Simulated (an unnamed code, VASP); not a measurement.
# Ta2BPSNO (Ta2NOS MXene under honeycomb BP, AB) in two plane-wave programs, part 2 of 2

Aim: how closely do two programs agree when they are given the same cell, functional and k mesh? The cell is taken from a series of runs on this material, whose earlier steps may have relaxed, scaled, displaced or heated it; both programs get it as it stands.

VASP 6.6.1 and the unnamed code.

So far: The structure; the unnamed code: single point, PBE with D3(BJ); VASP: single point, PBE with D3(BJ).

### Step 3. VASP: single point, PBE with D3(BJ) (continued)

Level of this step: PBE with D3(BJ); plane waves and PAW (S, Ta_pv, N, O, P, B) (VASP).

Numbers of over 12 decimals in the logs are rounded to 6 here.

From OUTCAR (step 3):

```text
ion  position               nearest neighbor table
   1  0.333  0.667  0.343-   2 2.46   2 2.46   2 2.46
   2  0.667  0.333  0.405-   4 2.22   4 2.22   4 2.22   1 2.46   1 2.46   1 2.46   3 2.98   3 2.98
                             3 2.98
   3  0.333  0.667  0.495-   5 2.12   5 2.12   5 2.12   4 2.15   4 2.15   4 2.15   2 2.98   2 2.98
                             2 2.98
   4  0.000  0.000  0.452-   3 2.15   3 2.15   3 2.15   2 2.22   2 2.22   2 2.22
   5  0.667  0.333  0.535-   3 2.12   3 2.12   3 2.12
   6  0.000  0.000  0.657-   7 1.84   7 1.84   7 1.84
   7  0.667  0.333  0.657-   6 1.84   6 1.84   6 1.84

  LATTYP: Found a hexagonal cell.
 ALAT       =     3.1953680145
 C/A-ratio  =     8.2035000283

 Subroutine GETGRP returns: Found  6 space group operations
 (whereof  6 operations were pure point group operations)

The static configuration has the point symmetry C_3v.

 Found     37 irreducible k-points:

   k-points           NKPTS =     37   k-points in BZ     NKDIM =     37   number of bands    NBANDS=     30

   dimension x,y,z NGX =    24 NGY =   24 NGZ =  196
   dimension x,y,z NGXF=    48 NGYF=   48 NGZF=  392

   ENCUT  =  520.0 eV  38.22 Ry    6.18 a.u.   5.94  5.94 48.74*2*pi/ulx,y,z

   NELECT =      47.0000    total number of electrons

 k-points in reciprocal lattice and weights: Automatic mesh
   0.00000000  0.00000000  0.00000000       0.003
   0.05555556 -0.00000000  0.00000000       0.019
   0.11111111 -0.00000000  0.00000000       0.019
   0.16666667  0.00000000  0.00000000       0.019
   0.22222222 -0.00000000  0.00000000       0.019
   0.27777778  0.00000000  0.00000000       0.019
   0.33333333  0.00000000  0.00000000       0.019
   0.38888889  0.00000000  0.00000000       0.019
   0.44444444 -0.00000000  0.00000000       0.019
[...]
0.33333333  0.27777778  0.00000000       0.037
   0.33333333  0.33333333  0.00000000       0.006

 dipolmoment           0.000000      0.000000      0.001388 electrons x Angstroem

 average (electrostatic) potential at core
       1 -92.1864       2 -44.1638       3 -45.0373       4 -71.1920       5 -77.0472
       6 -88.7778       7 -32.8623

 E-fermi :  -0.3898

 k-point     1 :       0.0000    0.0000    0.0000
  band No.  band energies     occupation
    ...
     21      -2.0518      2.00000
     22      -2.0518      2.00000
     23      -1.5645      2.00000
     24      -1.5645      2.00000
     25      -1.0094      2.00000
     26       0.5602      0.00000
     27       1.0234      0.00000
     28       1.0234      0.00000
     29       2.6599      0.00000
     30       2.6600      0.00000

 k-point     2 :       0.0556   -0.0000    0.0000
  band No.  band energies     occupation
    ...
     21      -2.2439      2.00000
     22      -2.1701      2.00000
     23      -1.4991      2.00000
     24      -1.3256      2.00000
     25      -0.8927      2.00000
     26       0.5933      0.00000
     27       1.0588      0.00000
     28       1.1023      0.00000
     29       2.5450      0.00000
     30       2.6822      0.00000

 k-point     3 :       0.1111   -0.0000    0.0000
  band No.  band energies     occupation
    ...
     21      -2.4742      2.00000
     22      -2.4236      2.00000
     23      -1.6941      2.00000
     24      -0.9517      2.00000
     25      -0.5846      1.99893
     26       0.7042      0.00000
     27       1.1959      0.00000
     28       1.2824      0.00000
     29       2.4079      0.00000
     30       2.7324      0.00000

 Edisp (eV)   -1.95450

  Total       0.13772     0.13772     0.11260     0.00000    -0.00000     0.00000
  in kB       0.95193     0.95193     0.77835     0.00000    -0.00000     0.00000
  external pressure =        0.89 kB  Pullay stress =        0.00 kB

  energy-cutoff  :      520.00
  volume of cell :      231.79
      direct lattice vectors                 reciprocal lattice vectors
     3.195368015  0.000000000  0.000000000     0.312952998  0.180683498  0.000000000
    -1.597684007  2.767269875  0.000000000     0.000000000  0.361366995  0.000000000
     0.000000000  0.000000000 26.213201597     0.000000000  0.000000000  0.038148717

 POSITION                                       TOTAL-FORCE (eV/Angst)
 -----------------------------------------------------------------------------------
     -0.00000      1.84485      9.00000        -0.000000     -0.000000      0.003218
      1.59768      0.92242     10.62022         0.000000     -0.000000     -0.053636
     -0.00000      1.84485     12.96563         0.000000     -0.000000      0.027194
      0.00000      0.00000     11.85658        -0.000000      0.000000     -0.021905
      1.59768      0.92242     14.01106        -0.000000      0.000000      0.044756
      0.00000      0.00000     17.21320         0.000000     -0.000000      0.000787
      1.59768      0.92242     17.21166         0.000000     -0.000000     -0.000415
 -----------------------------------------------------------------------------------
    total drift:                                0.000000     -0.000000     -0.000369

  FREE ENERGIE OF THE ION-ELECTRON SYSTEM (eV)
  ---------------------------------------------------
  free  energy   TOTEN  =       -62.1502826029 eV

  energy  without entropy=      -62.1486748960  energy(sigma->0) =      -62.14947875

 vacuum level on the upper side and lower side of the slab         4.695         4.666

 total charge
# of ion       s       p       d       tot
------------------------------------------
    1        1.357   2.400   0.000   3.757
    2        0.293   6.223   2.424   8.940
    3        0.290   6.243   2.299   8.832
    4        1.241   2.531   0.000   3.772
    5        1.566   3.455   0.000   5.020
    6        0.992   1.636   0.000   2.628
    7        0.703   1.263   0.000   1.966
--------------------------------------------------
tot          6.441  23.751   4.724  34.915

[... 3 further parts left out ...]
```

This run has no spin polarisation. Its electron count is odd, so without a moment it is a metal by construction.

### Step 4. Comparison

Known differences besides the potentials themselves: the data sets hold 51 valence electrons in the unnamed code (on its default PAW (the set named soft_2) files) and 47 in VASP; the cutoff is 420 eV in the unnamed code and 520 eV in VASP. Total energies have different zeros and are not compared.

The two programs side by side:

| quantity | unnamed code | VASP | difference |
| --- | --- | --- | --- |
| work function, lower of the two faces (eV) | 5.06 | 5.06 | +0.01 |
| work function, higher of the two faces (eV) | 5.08 | 5.08 | 0.00 |

Where the cell holds vacuum, a pressure given here is an average over it and none of the material.

### Step 5. What came out

```
difference in work function, lower of the two faces (single point, PBE with D3(BJ)) : 0.0056 eV
```

What this shows: The difference in work function, lower of the two faces is 0.0056 eV (single point, PBE with D3(BJ)). The data sets hold unlike numbers of valence electrons (51 in the unnamed code and 47 in VASP), so part of the differences may come from the potentials. Such differences can come from data sets, numerical settings and the points named under the comparisons, not from the functional's error against experiment.

Run times and hardware (Ta2BPSNO, 7 atoms, k-mesh 18×18×1), on shared hosts:

| program | run | level | cutoff | hardware | wall time |
| --- | --- | --- | --- | --- | --- |
| VASP | SCF | PBE+D3(BJ) | 520 eV | 2 MPI ranks of Intel Xeon Platinum 8488C (Sapphire Rapids) | not given |
| unnamed code | SCF, bands and DOS | PBE-D3(BJ) | 420 eV | 4 threads of Intel Xeon Platinum 8375C at 2.90GHz (Ice Lake) | 33 s |

[Lines on the potential files, build, host, timing and source positions are cut from VASP's logs without a mark.]

[Logs are printed without paths, hosts, clocks, repeated set-up lines and the standing remarks that a program may print on its own settings, such as how far it seeks lower states.]

[Hosts, paths, dates, database ids (printed as entryN), source tags and the programs' standing remarks are cut or masked in the printed files.]

[VASP runs that did not converge can be left out without a line of their own.]
